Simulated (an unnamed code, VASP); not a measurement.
## CaS: VASP beside the unnamed code

One calculation is typed for both programs; each brings its own data sets. How far apart do they land? The cell is generated by rule, not measured, and may not be a known phase. The structure shown is the end of the unnamed-code relaxation below.

Main program and level: unnamed code; plane waves, with VASP 6.6.1 beside it; PBE.

## 1. The starting structure

It takes space group I4/mmm (No. 139, tetragonal). Conventional cell: a = 4.031 Å, b = 4.031 Å, c = 5.717 Å, α = 90.00°, β = 90.00°, γ = 90.00°. Nearest to S lie 6 Ca at 2.85 to 2.86 Å. Nearest to Ca lie 6 S at 2.85 to 2.86 Å. Farther neighbours and most contacts between anions are not listed.

## 2. The unnamed code: relaxation, PBE

The unnamed code runs on its default PAW (the set named soft_2) files.

This run makes the geometry at which the two programs are then compared.

input.yaml reads:

```yaml
crystal:
  lattice:
    - [4.031, 0.0, 0.0]
    - [0.0, 4.031, 0.0]
    - [0.0, 0.0, 5.7165135911]
  atoms:
    - { symbol: S, position: [0.0, 0.0, 0.0] }
    - { symbol: Ca, position: [0.5, 0.5, 0.0] }
    - { symbol: S, position: [0.5, 0.5, 0.5] }
    - { symbol: Ca, position: [0.0, 0.0, 0.5] }
kpoints:
  mp_grid: { grid: [6, 6, 4] }
scf:
  occupations: { method: fixed }
  max_iter: 120
hamiltonian:
  xc: pbe
output: {}
relax:
  f_tol: 0.01
  max_steps: 40
  cell: { fix: [a, b, angles] }
```

Started as:

```bash
$ dft run input.yaml --threads 8 --pin off --max-ram 20480MiB --backend cpu --events-out ev --progress --plain --runs-dir out
```

Numbers of over 12 decimals in the logs are rounded to 6 here.

The log of the run:

```text
Engine: dft, x86_64-unknown-linux-gnu
Pseudopotentials: kind: paw
Pseudopotential: S, paw, valence charge 6, recommended cutoff 420 eV (normal), S.paw
Pseudopotential: Ca, paw, valence charge 10, recommended cutoff 420 eV (normal), Ca.paw
Functional definition: PBE
  parameter kappa = 0.804
  parameter beta = 0.066725
  exchange = pbe_x(kappa = kappa, mu = beta*pi^2/3)
  correlation = pbe_c(beta = beta)
Crystal: 4 atoms, lattice volume = 92.887 Å³
Basis set: ecut = 420 eV, 1843 PW (Γ), exchange–correlation on 54×54×80 points (8 copies of the dense FFT grid, shifted against one another)
Bands: 20, of which v1, the nominal top of the filled ones, is band 16 counted from 1 (15 counted from 0)
Symmetry: 32 space group operations
Space group: I4/mmm (ITA 139), of the structure as read, at distance tolerance 4.5e-5 Å
k-points: 30 of 144
Non-local potential: S, projectors of the file, l = 0: 2, l = 1: 2, l = 2: 2
Non-local potential: Ca, projectors of the file, l = 0: 3, l = 1: 2, l = 2: 2
PAW form: soft (Blöchl's): semilocal exchange-correlation on the pseudo side does not see the compensation charge
PAW one-centre angular grid: S, 110 points (default); XC on 64 Gauss nodes
PAW one-centre angular grid: Ca, 110 points (default); XC on 64 Gauss nodes
Initial density: superposition of atomic densities (neutral atoms: chi_scale 0, normalization atom), corrected by the library's trained network
Initial wavefunctions: pseudopotential atomic-orbital guess
Functional: x = pbe(κ = 0.804, μ = 0.219515), c = pbe(β = 0.066725)
SCF iter   1: F=—  HF=-5446.522815 eV  |F-HF|=—  |Δ(HF+E_count)|=         —  Δρ=3.23e-4  dr2=5.00e-5  ethr=1.77e-3  ⟨swp⟩=4.5  Hψ=2615  notcnv=0  defer=48
preconditioner: auto → Resta (q_TF=auto, 2.284 Å⁻¹)  ε∞=2.7  [insulator: Δε(μ)=2.368 eV  Ē_g=15.612 eV  n_scr=20 (ndim 8)  ℏωp=20.4 eV  f_vac=0.000  ε∞_Penn≈2.7]
SCF iter   2: F=—  HF=-5446.523313 eV  |F-HF|=—  |Δ(HF+E_count)|=   4.97e-4  Δρ=2.76e-4  dr2=1.09e-4  ethr=1.56e-7  ⟨swp⟩=3.1  Hψ=1609  notcnv=0  defer=58
SCF iter   3: F=—  HF=-5446.523328 eV  |F-HF|=—  |Δ(HF+E_count)|=   1.48e-5  Δρ=1.42e-4  dr2=2.23e-5  ethr=1.56e-7  ⟨swp⟩=2.0  Hψ=830  notcnv=0  defer=59
SCF iter   4: F=—  HF=-5446.523360 eV  |F-HF|=—  |Δ(HF+E_count)|=   3.21e-5  Δρ=5.29e-5  dr2=3.62e-6  ethr=6.98e-8  ⟨swp⟩=2.4  Hψ=986  notcnv=0  defer=60
SCF iter   5: F=—  HF=-5446.523359 eV  |F-HF|=—  |Δ(HF+E_count)|=   5.74e-7  Δρ=2.06e-5  dr2=6.81e-7  ethr=1.13e-8  ⟨swp⟩=2.0  Hψ=770  notcnv=0  defer=60
SCF iter   6: F=—  HF=-5446.523359 eV  |F-HF|=—  |Δ(HF+E_count)|=   1.73e-7  Δρ=7.60e-6  dr2=1.07e-7  ethr=2.13e-9  ⟨swp⟩=2.0  Hψ=772  notcnv=0  defer=60
SCF iter   7: F=-5446.523359 eV  HF=-5446.523359 eV  |F-HF|=1.35e-8  |Δ(HF+E_count)|=   2.98e-8  Δρ=2.89e-6  dr2=1.58e-8  ethr=3.13e-10  ⟨swp⟩=4.0  Hψ=1885  notcnv=0
SCF 1 converged in 7 iterations: F = -5446.523359 eV  dr2 = 1.58e-8
  greatest PAW one-centre occupation: 0.995 electrons in one spin orbital (limit 2), on the Ca atom at site 3 (counted from 0), in its partial waves of l = 0
relax step   1: F+E_penalty+E_count = -5446.52335881 eV  Δ(F+E_penalty+E_count) = +0.000e0 eV  max|allowed force component| = 7.494e-30 eV/Å  Δτ_max = 0.0000 Å  P = +0.179 GPa  Ω = 92.887 Å³  fix = [a, b, alpha, beta, gamma]  reactions: a +0.273, b +0.273 GPa  (7 SCF iters, dr2 threshold 1.00e-7 eV, accepted)
Initial density: handed on by an earlier stage of this run
Initial wavefunctions: pseudopotential atomic-orbital guess (no wavefunctions were taken with the density)
iter 1 solved again at ethr=2.67e-7 eV; its pass at ethr=3.10e-3 eV (dr2=8.56e-5 eV) is discarded
SCF iter   1: F=—  HF=-5446.523232 eV  |F-HF|=—  |Δ(HF+E_count)|=         —  Δρ=4.29e-6  dr2=1.45e-8  ethr=2.67e-7  ⟨swp⟩=3.1  Hψ=4188  notcnv=0  defer=58
eigensolver tolerance schedule: the retry pair's looser diagonalisation over-reported the residual by 5892.09 of it (diagonalisation noise at 1.03 of the residual, at the tolerance the schedule requests for it); recorded, not acted on — ethr = c·dr2/N_el stays at c = 1.0e-1
preconditioner: auto → Resta (q_TF=auto, 2.284 Å⁻¹)  ε∞=2.7  [insulator: Δε(μ)=2.374 eV  Ē_g=15.612 eV  n_scr=20 (ndim 8)  ℏωp=20.4 eV  f_vac=0.000  ε∞_Penn≈2.7]
SCF iter   2: F=—  HF=-5446.523359 eV  |F-HF|=—  |Δ(HF+E_count)|=   1.27e-4  Δρ=1.85e-6  dr2=2.09e-9  ethr=4.54e-11  ⟨swp⟩=3.4  Hψ=1327  notcnv=0  defer=48
SCF iter   3: F=—  HF=-5446.523359 eV  |F-HF|=—  |Δ(HF+E_count)|=   1.63e-9  Δρ=8.77e-7  dr2=3.04e-10  ethr=6.55e-12  ⟨swp⟩=2.0  Hψ=793  notcnv=0  defer=48
SCF iter   4: F=—  HF=-5446.523359 eV  |F-HF|=—  |Δ(HF+E_count)|=  3.22e-10  Δρ=5.21e-7  dr2=9.43e-11  ethr=1.00e-12  ⟨swp⟩=1.1  Hψ=628  notcnv=0  defer=48
SCF iter   5: F=-5446.523359 eV  HF=-5446.523359 eV  |F-HF|=3.37e-11  |Δ(HF+E_count)|=  2.07e-10  Δρ=1.86e-7  dr2=9.03e-12  ethr=1.00e-12  ⟨swp⟩=4.1  Hψ=2007  notcnv=0
SCF 2 converged in 5 iterations: F = -5446.523359 eV  dr2 = 9.03e-12
relax step   2: F+E_penalty+E_count = -5446.52335881 eV  Δ(F+E_penalty+E_count) = -7.830e-9 eV  max|allowed force component| = 2.376e-29 eV/Å  Δτ_max = 0.0000 Å  P = +0.179 GPa  Ω = 92.887 Å³  fix = [a, b, alpha, beta, gamma]  reactions: a +0.273, b +0.273 GPa  stress off target by 8.90e-3 GPa on what of the cell is left free  SCF on the basis re-selected at this cell (its energy is not comparable with the rows above)  (5 SCF iters)
basis re-selected at this cell: Δ(F+E_penalty+E_count) = -7.830e-9 eV, ΔP = -0.000 GPa vs the last step (what re-selecting the basis moved, of the pressure what is left beyond the Pulay correction that the steps carried, after the strain that the cell walked since its last selection, with what the two solves' SCF thresholds leave and, on support functions, any second-order correction that the steps lacked; it is no m [...]
SCF converged after 5 iterations
Free energy (F): -5446.523359 eV
Harris-Foulkes:  -5446.523359 eV  (|F-HF|=3.37e-11)
Internal energy: -5446.523359 eV  (E = F + TS)
E sigma→0 (E₀):  -5446.523359 eV
Fermi energy:    5.910261 eV
--- Per-component energies (eV) ---
  E_band       = -271.299282
  E_kinetic    = 772.770643
  E_local      = -1652.533613  (includes V_loc(G=0)·N_el)
  E_nonlocal   = 183.307731
  E_hartree    = 542.796434
  E_xc         = -471.966072
  E_vxc        = -521.537165  (∫ρ·V_xc dr)
  E_paw        = -2917.318051  (= ΣΔE_a)
  E_vpaw       = -138.899722  (= ΣTr[D̂ρ^β])
  E_aug_tail   = -0.000008  (compensation charges beyond the density's cutoff)
  E_ewald      = -1903.580422
  E_smearing   = -0.000000  (= −TS)
  E_closure    = -0.000000  (closes the sum)
  Σ components = -5446.523359   (vs F -5446.523359, Δ=0.00e0)
--- Forces (eV/Å), atoms counted from 1 ---
  atom   1  S      0.00000000    -0.00000000     0.00000000
  atom   2  Ca    -0.00000000     0.00000000     0.00000000
  atom   3  S      0.00000000    -0.00000000     0.00000000
  atom   4  Ca     0.00000000     0.00000000    -0.00000000
  max |Σ_I F_I| component: 3.12e-29 eV/Å
--- Stress (GPa, compression-positive) ---
        0.273222      -0.000000       0.000000
        0.000000       0.273222       0.000000
        0.000000       0.000000      -0.008901
  P = ⅓ Tr σ = 0.1792 GPa (1.792 kbar)
--- Relaxed structure (1 steps of the walk, 1 accepted, 1 SCFs on fresh bases) ---
  F+E_penalty+E_count = -5446.52335881 eV   max|allowed force component| = 2.376e-29 eV/Å   (the final SCF, on the basis selected at the relaxed cell)
  cell:  # Å, volume = 92.8874 Å³
    - [4.031, 0.0, 0.0]
    - [0.0, 4.031, 0.0]
    - [0.0, 0.0, 5.7165135911]
  atoms:
    - { symbol: S, position: [0.0, 0.0, 0.0] }
    - { symbol: Ca, position: [0.500000, 0.500000, 0.0] }
    - { symbol: S, position: [0.500000, 0.500000, 0.500000] }
    - { symbol: Ca, position: [0.0, 0.0, 0.500000] }
```

Elapsed: 1.4 s, on 8 threads of Intel Xeon Platinum 8259CL at 2.50GHz (Skylake/Cascade Lake), shared host; peak memory 0.5 GiB.

## 3. VASP: single point, PBE

The same cell, functional and mesh now go to VASP, with its own data sets.

Lines of VASP's logs that name or quote its potential files are left out.

INCAR reads:

```
SYSTEM = CaS
PREC = Accurate
ENCUT = 500
EDIFF = 1E-06
NELM = 120
ISMEAR = 0
SIGMA = 0.01
LREAL = .FALSE.
ALGO = Normal
GGA = PE
NBANDS = 22
LORBIT = 11
LWAVE = .FALSE.
LCHARG = .FALSE.
ISIF = 2
LASPH = .TRUE.
GGA_COMPAT = .FALSE.
EFERMI = MIDGAP
```

POSCAR reads:

```
CaS
1.0
    4.0310000000      0.0000000000      0.0000000000
    0.0000000000      4.0310000000      0.0000000000
    0.0000000000      0.0000000000      5.7165135911
S Ca
2 2
Direct
    0.0000000000      0.0000000000      0.0000000000
    0.5000000000      0.5000000000      0.5000000000
    0.5000000000      0.5000000000      0.0000000000
    0.0000000000      0.0000000000      0.5000000000
```

KPOINTS reads:

```
Automatic mesh
0
Gamma
6 6 4
0 0 0
```

PAW data sets: S and Ca_sv (PBE family, release 64).

Started as:

```bash
$ mpirun -np 1 vasp_std
```

The log of the run:

```text
[banner, memory and clock lines left out]
running    1 mpi-ranks, on    1 nodes
 distrk:  each k-point on    1 cores,    1 groups
 distr:  one band on    1 cores,    1 groups

 POSCAR found type information on POSCAR S Ca
 POSCAR found :  2 types and       4 ions
 LDA part: xc-table for (Slater+PW92), standard interpolation
 POSCAR, INCAR and KPOINTS ok, starting setup
 FFT: planning ... GRIDC
 FFT: planning ... GRID_SOFT
 FFT: planning ... GRID
 WAVECAR not read
 entering main loop
       N       E                     dE             d eps       ncg     rms          rms(c)
DAV:   1     0.259901335795E+03    0.25990E+03   -0.15047E+04  1328   0.131E+03
DAV:   2    -0.100823944367E+01   -0.26091E+03   -0.25118E+03  1466   0.359E+02
DAV:   3    -0.202738671826E+02   -0.19266E+02   -0.19134E+02  2204   0.806E+01
DAV:   4    -0.212095377392E+02   -0.93567E+00   -0.93429E+00  2008   0.161E+01
DAV:   5    -0.212433884460E+02   -0.33851E-01   -0.33846E-01  1902   0.241E+00    0.714E+00
DAV:   6    -0.207261360183E+02    0.51725E+00   -0.13821E+00  1656   0.450E+00    0.497E+00
DAV:   7    -0.207163324567E+02    0.98036E-02   -0.36356E-01  1892   0.285E+00    0.240E+00
DAV:   8    -0.207280938072E+02   -0.11761E-01   -0.61699E-02  1626   0.158E+00    0.252E-01
DAV:   9    -0.207278775332E+02    0.21627E-03   -0.62147E-03  1992   0.458E-01    0.123E-01
DAV:  10    -0.207285675347E+02   -0.69000E-03   -0.13509E-03  2100   0.200E-01    0.583E-02
DAV:  11    -0.207286550045E+02   -0.87470E-04   -0.43448E-04  1700   0.145E-01    0.439E-02
DAV:  12    -0.207286485325E+02    0.64720E-05   -0.49799E-05  1634   0.348E-02    0.671E-03
DAV:  13    -0.207286484763E+02    0.56220E-07   -0.23342E-06  1436   0.972E-03
   1 F= -.20728648E+02 E0= -.20728648E+02  d E =0.000000E+00
```

From OUTCAR (step 3):

```text
ion  position               nearest neighbor table
   1  0.000  0.000  0.000-   3 2.85   3 2.85   3 2.85   3 2.85   4 2.86   4 2.86
   2  0.500  0.500  0.500-   4 2.85   4 2.85   4 2.85   4 2.85   3 2.86   3 2.86
   3  0.500  0.500  0.000-   1 2.85   1 2.85   1 2.85   1 2.85   2 2.86   2 2.86
   4  0.000  0.000  0.500-   2 2.85   2 2.85   2 2.85   2 2.85   1 2.86   1 2.86

  LATTYP: Found a simple tetragonal cell.
 ALAT       =     4.0310000000
 C/A-ratio  =     1.4181378296

 Subroutine GETGRP returns: Found 16 space group operations
 (whereof 16 operations were pure point group operations)

The static configuration has the point symmetry D_4h.

 Found     30 irreducible k-points:

   k-points           NKPTS =     30   k-points in BZ     NKDIM =     30   number of bands    NBANDS=     22

   dimension x,y,z NGX =    30 NGY =   30 NGZ =   42
   dimension x,y,z NGXF=    60 NGYF=   60 NGZF=   84

   ENCUT  =  500.0 eV  36.75 Ry    6.06 a.u.   7.35  7.35 10.42*2*pi/ulx,y,z

   NELECT =      32.0000    total number of electrons

 k-points in reciprocal lattice and weights: Automatic mesh
   0.00000000  0.00000000  0.00000000       0.007
   0.16666667  0.00000000  0.00000000       0.028
   0.33333333  0.00000000  0.00000000       0.028
   0.50000000  0.00000000  0.00000000       0.014
   0.16666667  0.16666667  0.00000000       0.028
   0.33333333  0.16666667  0.00000000       0.056
   0.50000000  0.16666667  0.00000000       0.028
   0.33333333  0.33333333  0.00000000       0.028
   0.50000000  0.33333333  0.00000000       0.028
[...]
0.50000000  0.33333333  0.50000000       0.028
   0.50000000  0.50000000  0.50000000       0.007

 average (electrostatic) potential at core
       1 -86.8262       2 -86.8262       3 -45.3894       4 -45.3894

 E-fermi :   3.8725

 k-point     1 :       0.0000    0.0000    0.0000
  band No.  band energies     occupation
    ...
     12       1.8919      2.00000
     13       1.8919      2.00000
     14       2.6863      2.00000
     15       2.6883      2.00000
     16       2.6883      2.00000
     17       5.0583      0.00000
     18       6.7983      0.00000
     19       6.8394      0.00000
     20       6.8590      0.00000
     21       6.8590      0.00000
    ...

 k-point     2 :       0.1667    0.0000    0.0000
  band No.  band energies     occupation
    ...
     12       1.2908      2.00000
     13       1.7769      2.00000
     14       1.9284      2.00000
     15       2.3988      2.00000
     16       2.4817      2.00000
     17       5.7329      0.00000
     18       6.8986      0.00000
     19       7.0246      0.00000
     20       7.1549      0.00000
     21       7.3985      0.00000
    ...

 k-point     3 :       0.3333    0.0000    0.0000
  band No.  band energies     occupation
    ...
     12       0.8086      2.00000
     13       0.8431      2.00000
     14       1.5962      2.00000
     15       1.9024      2.00000
     16       1.9601      2.00000
     17       7.1162      0.00000
     18       7.1865      0.00000
     19       7.4918      0.00000
     20       7.7625      0.00000
     21       8.2067      0.00000
    ...

  Total        0.2419499      0.2419499      0.0757247      0.0000000      0.0000000      0.0000000
  in kB        4.1732961      4.1732961      1.3061450      0.0000000      0.0000000      0.0000000
  external PRESSURE =       3.2175791 kB  Pullay stress =       0.0000000 kB

  energy-cutoff  :      500.00
  volume of cell :       92.89
      direct lattice vectors                 reciprocal lattice vectors
     4.031000000  0.000000000  0.000000000     0.248077400  0.000000000  0.000000000
     0.000000000  4.031000000  0.000000000     0.000000000  0.248077400  0.000000000
     0.000000000  0.000000000  5.716513591     0.000000000  0.000000000  0.174931798

 POSITION                                       TOTAL-FORCE (eV/Angst)
 -----------------------------------------------------------------------------------
      0.00000      0.00000      0.00000         0.000000     -0.000000     -0.000000
      2.01550      2.01550      2.85826         0.000000     -0.000000      0.000000
      2.01550      2.01550      0.00000        -0.000000      0.000000     -0.000000
      0.00000      0.00000      2.85826         0.000000     -0.000000     -0.000000
 -----------------------------------------------------------------------------------
    total drift:                                0.000000      0.000000     -0.000000

  FREE ENERGIE OF THE ION-ELECTRON SYSTEM (eV)
  ---------------------------------------------------
  free  energy   TOTEN  =       -20.7286484763 eV

  energy  without entropy=      -20.7286484763  energy(sigma->0) =      -20.72864848

 total charge
# of ion       s       p       d       tot
------------------------------------------
    1        1.314   2.473   0.000   3.787
    2        1.314   2.473   0.000   3.787
    3        2.032   5.857   0.239   8.128
    4        2.032   5.857   0.239   8.128
--------------------------------------------------
tot          6.691  16.660   0.478  23.829

[... 3 further parts left out ...]
```

The run ends at a pressure of 0.32 GPa.

## 4. Differences

Known differences besides the potentials themselves: fixed occupations in the unnamed code, narrow Gaussian smearing in VASP; the cutoff is 420 eV in the unnamed code and 500 eV in VASP; the unnamed code's pressure holds a Pulay correction, VASP's none. Total energies have different zeros and are not compared.

Compared:

```csv
quantity,unnamed code,VASP,difference
pressure (GPa),0.18,0.32,-0.14
gap on the k mesh (eV),2.374,2.368,+0.005
```

A gap on the mesh is an upper bound, since the band edges may lie between its points.

## 5. Summary of results

| Property | Result |
| --- | --- |
| difference in gap on the k mesh (single point, PBE) | 0.0051 eV |

**Reading.** The difference in gap on the k mesh is 0.0051 eV (single point, PBE), within the 0.08 eV picked in this series as the mark of a large difference. How closely two codes agree says nothing of how well the functional describes the real material.

[Lines on the potential files, build, host, timing and source positions are cut from VASP's logs without a mark.]

[Logs are printed without paths, hosts, clocks, repeated set-up lines and the standing remarks that a program may print on its own settings, such as how far it seeks lower states.]

[Hosts, paths, dates, database ids (printed as entryN), source tags and the programs' standing remarks are cut or masked in the printed files.]

[VASP runs that did not converge can be left out without a line of their own.]
